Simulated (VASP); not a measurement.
# NiRh2 in VASP: single point with PBE

Aim: the single point of NiRh2 with PBE.

All numbers are computed with VASP 6.6.1; they aren't measurements. Logs are shortened: lines on timing, memory, paths and dates and some standing lists are left out, and cuts for length are marked.

## (1) The slab as given

The cell holds a slab with vacuum, 3 atoms: a = 2.684 Å, b = 2.684 Å, c = 18.257 Å, α = 90.00°, β = 90.00°, γ = 120.00°.

The cell was built by a generator and needn't be a form met in nature.

## (2) Single point, PBE, collinear spin, typed start

The input, INCAR:

```
PREC     = Accurate       # precision mode
ENCUT    = 520            # plane-wave cutoff, eV
EDIFF    = 1E-6           # SCF threshold, eV
ISMEAR   = -1             # smearing method
SIGMA    = 0.05           # smearing width, eV
LREAL    = F              # projectors in reciprocal space
LASPH    = T              # aspherical terms in the spheres
NELM     = 150            # most SCF steps
ALGO     = Normal         # electronic algorithm
ISIF     = 2              # what is computed and relaxed
LWAVE    = F              # write WAVECAR
LCHARG   = T              # write CHGCAR
ISPIN    = 2              # spin polarisation
MAGMOM   = 0 0 2.5        # initial moments
LORBIT   = 11             # projections on sites
NUPDOWN  = 2.5            # fixed moment
LMAXMIX  = 4              # l up to which the mixer works
GGA      = PE             # functional
LELF     = T              # ELF
LVHAR    = T            
NBANDS   = 31             # bands
```

The input, KPOINTS:

```
Automatic mesh
0
Gamma
  8 8 1
```

The input, POSCAR:

```
NiRh2
1.0
    2.6839650000      0.0000000000      0.0000000000
   -1.3419830000      2.3243820000      0.0000000000
    0.0000000000      0.0000000000     18.2567360000
Rh Ni
2 1
Direct
    0.0000000000      0.0000000000      0.3834200000
    0.6666670000      0.3333330000      0.5034550000
    0.3333330000      0.6666670000      0.6165800000
```

Potentials or basis: VASP PAW PBE potentials, release 64 (Rh_pv, Ni).

Run with:

```sh
> cat potpaw_PBE.64/Rh_pv/POTCAR potpaw_PBE.64/Ni/POTCAR > POTCAR
> mpirun -np 1 vasp_std > vasp.out
```

OUTCAR:

```text
PREC = Accurate
   ENCUT = 520
   EDIFF = 1E-6
   ISMEAR = -1
   LREAL = F
   LASPH = T
   NELM = 150
   ISIF = 2
   ISPIN = 2
   LORBIT = 11
   NUPDOWN = 2.5
   GGA = PE

 ion  position               nearest neighbor table
   1  0.000  0.000  0.383-   2 2.68   2 2.68   2 2.68
   2  0.667  0.333  0.503-   3 2.58   3 2.58   3 2.58   1 2.68   1 2.68   1 2.68
   3  0.333  0.667  0.617-   2 2.58   2 2.58   2 2.58

  LATTYP: Found a hexagonal cell.
 ALAT       =     2.6839650000
 C/A-ratio  =     6.8021512948

  Lattice vectors:

 A1 = (   2.6839650000,   0.0000000000,   0.0000000000)
 A2 = (  -1.3419830000,   2.3243820000,   0.0000000000)
 A3 = (   0.0000000000,   0.0000000000,  18.2567360000)

Analysis of symmetry for initial positions (statically):
=====================================================================
 Subroutine PRICEL returns:
 Original cell was already a primitive cell.

 Routine SETGRP: Setting up the symmetry group for a
 hexagonal supercell.

 Subroutine GETGRP returns: Found  6 space group operations
 (whereof  6 operations were pure point group operations)
 out of a pool of 24 trial point group operations.

The static configuration has the point symmetry C_3v.

Analysis of symmetry for dynamics (positions and initial velocities):
=====================================================================
 Subroutine PRICEL returns:
 Original cell was already a primitive cell.

 Routine SETGRP: Setting up the symmetry group for a
 hexagonal supercell.

 Subroutine GETGRP returns: Found  6 space group operations
 (whereof  6 operations were pure point group operations)
 out of a pool of 24 trial point group operations.

The dynamic configuration has the point symmetry C_3v.

Analysis of structural, dynamic, and magnetic symmetry:
=====================================================================
 Subroutine PRICEL returns:
 Original cell was already a primitive cell.

 Routine SETGRP: Setting up the symmetry group for a
 hexagonal supercell.

 Subroutine GETGRP returns: Found  6 space group operations
 (whereof  6 operations were pure point group operations)
 out of a pool of 24 trial point group operations.

The overall configuration has the point symmetry C_3v.

 Subroutine INISYM returns: Found  6 space group operations
 (whereof  6 operations are pure point group operations),
 and found     1 'primitive' translations

[... 102 lines left out ...]
  volume/ion in A,a.u.               =      37.97       256.20
  Fermi-wavevector in a.u.,A,eV,Ry     =   1.155028  2.182686 18.151377  1.334089
  Thomas-Fermi vector in A             =   2.291659
   LORBIT       =     11    0 simple, 1 ext, 2 COOP (PROOUT), +10 PAW based schemes
   GGA     = PE    functional components
   LHFCALC =     F    Hartree Fock is set to
   AEXX    =    0.0000 exact exchange contribution
   IVDW    =     0    specifies the selected vdW correction
   LEPSILON=     F    determine dielectric tensor
   LRPA    =     F    only Hartree local field effects (RPA)
 spin polarized calculation
  energy-cutoff  :      520.00
  volume of cell :      113.90
 maximum number of plane-waves:      3097
 NGX is ok and might be reduce to    20
   NGX =  9   NGY =  9   NGZ = 67

 number of electron      40.0000006 magnetization       2.5000001

 Free energy of the ion-electron system (eV)
  ---------------------------------------------------
  ext. energy  EPLUGINS =         0.00000000
  ---------------------------------------------------
  free energy    TOTEN  =       -18.25253318 eV

  energy without entropy =      -18.21578568  energy(sigma->0) =      -18.23415943

 E-fermi :   0.4661     XC(G=0):  -5.7450

 val. band max:        0.6203172506   @ k =   0.3750   0.0000   0.0000
 cond. band min:       0.4866368574   @ k =   0.3750   0.0000   0.0000
 fundamental gap:     -0.1336803932
 Fermi energy:         0.7080978301

 spin component 1

 k-point     1 :       0.0000    0.0000    0.0000
  band No.  band energies     occupation
      1     -46.4647      1.00000
      2     -46.0937      1.00000
      3     -46.0937      1.00000
      4     -45.8553      1.00000
      5     -45.6699      1.00000
      6     -45.6699      1.00000
[... 329 lines left out ...]
     30      11.9109      0.00000
     31      12.4308      0.00000
 Fermi energy:         0.4661145044

 spin component 2

 k-point     1 :       0.0000    0.0000    0.0000
  band No.  band energies     occupation
      1     -45.7057      1.00000
      2     -45.4093      1.00000
      3     -45.4093      1.00000
      4     -45.1713      1.00000
      5     -45.1713      1.00000
      6     -45.1326      1.00000
[... 329 lines left out ...]
     30      12.0524      0.00000
     31      12.5843      0.00000

------------------------ aborting loop because EDIFF is reached ----------------------------------------

  FORCE on cell =-STRESS in cart. coord.  units (eV):
  Direction    XX          YY          ZZ          XY          YZ          ZX
  --------------------------------------------------------------------------------------
  -------------------------------------------------------------------------------------
  Total       -1.7633477     -1.7633479     -0.0346222      0.0000004      0.0000000     -0.0000000
  in kB      -24.8051045    -24.8051072     -0.4870320      0.0000053      0.0000000     -0.0000000
  external PRESSURE =     -16.6990813 kB  Pullay stress =       0.0000000 kB

 VOLUME and BASIS-vectors are now :
 -----------------------------------------------------------------------------
  energy-cutoff  :      520.00
  volume of cell :      113.90
      direct lattice vectors                 reciprocal lattice vectors
     2.683965000  0.000000000  0.000000000     0.372583100  0.215111021  0.000000000
    -1.341983000  2.324382000  0.000000000     0.000000000  0.430221883  0.000000000
     0.000000000  0.000000000 18.256736000     0.000000000  0.000000000  0.054774304

 POSITION                                       TOTAL-FORCE (eV/Angst)
 -----------------------------------------------------------------------------------
      0.00000      0.00000      7.00000         0.000000      0.000000     -0.097985
      1.34198      0.77479      9.19145        -0.000000     -0.000000      0.211687
     -0.00000      1.54959     11.25674         0.000000      0.000000     -0.113702
 -----------------------------------------------------------------------------------
    total drift:                               -0.001305      0.000754      0.000080

  FREE ENERGIE OF THE ION-ELECTRON SYSTEM (eV)
  ---------------------------------------------------
  free  energy   TOTEN  =       -18.2525331832 eV

  energy  without entropy=      -18.2157856797  energy(sigma->0) =      -18.23415943

 total charge

# of ion       s       p       d       tot
------------------------------------------
    1        0.394   6.217   7.093  13.704
    2        0.404   6.292   7.078  13.773
    3        0.443   0.312   8.270   9.025
--------------------------------------------------
tot          1.241  12.821  22.440  36.502

 magnetization (x)

# of ion       s       p       d       tot
------------------------------------------
    1        0.004  -0.000   0.700   0.704
    2       -0.002  -0.002   0.866   0.861
    3       -0.000  -0.008   0.913   0.904
--------------------------------------------------
tot          0.002  -0.011   2.478   2.469
```

OSZICAR:

```text
N       E                     dE             d eps       ncg     rms          rms(c)
DAV:   1     0.362244159452E+03    0.36224E+03   -0.22837E+04  1488   0.125E+03
DAV:   2    -0.813630449786E+01   -0.37038E+03   -0.35538E+03  1296   0.365E+02
DAV:   3    -0.212798452489E+02   -0.13144E+02   -0.12880E+02  1443   0.845E+01
[... 26 lines left out ...]
DAV:  30    -0.182525273151E+02   -0.58677E-05   -0.14952E-06  1098   0.869E-03    0.212E-03
DAV:  31    -0.182525296489E+02   -0.23338E-05   -0.57686E-07  1024   0.321E-03    0.111E-03
DAV:  32    -0.182525312390E+02   -0.15901E-05   -0.11815E-07   972   0.231E-03    0.108E-03
DAV:  33    -0.182525326123E+02   -0.13733E-05   -0.83219E-08   959   0.149E-03    0.618E-04
DAV:  34    -0.182525331832E+02   -0.57093E-06   -0.33275E-08  1014   0.884E-04
   1 F= -.18252533E+02 E0= -.18234159E+02  d E =-.367475E-01  mag=     2.5000
```

stdout:

```text
POSCAR found type information on POSCAR RhNi
 POSCAR found :  2 types and       3 ions
 scaLAPACK will be used
 LDA part: xc-table for (Slater+PW92), standard interpolation
 POSCAR, INCAR and KPOINTS ok, starting setup
 FFT: planning ... GRIDC
 FFT: planning ... GRID_SOFT
 FFT: planning ... GRID
 WAVECAR not read
 entering main loop
```

Wall time 3.2 min (1 thread of Intel Xeon Platinum 8375C at 2.90GHz (Ice Lake), shared host); peak memory 0.29 GiB.

Results:

```
Free energy                                           : -18.2525 eV
Largest force                                         : 0.212 eV/Å
Net moment                                            : 2.50 μB per cell
Site moments                                          : Rh +0.70, +0.86; Ni +0.90 μB
Valence electrons inside the program's atomic spheres : Rh 13.70, 13.77; Ni 9.03
```

Forces in eV/Å, atoms in the order of the input:
```
Rh   0.000  0.000 -0.098
Rh   0.000  0.000  0.212
Ni   0.000  0.000 -0.114
```

Caveat: the total moment is fixed, so each spin has its own Fermi level.
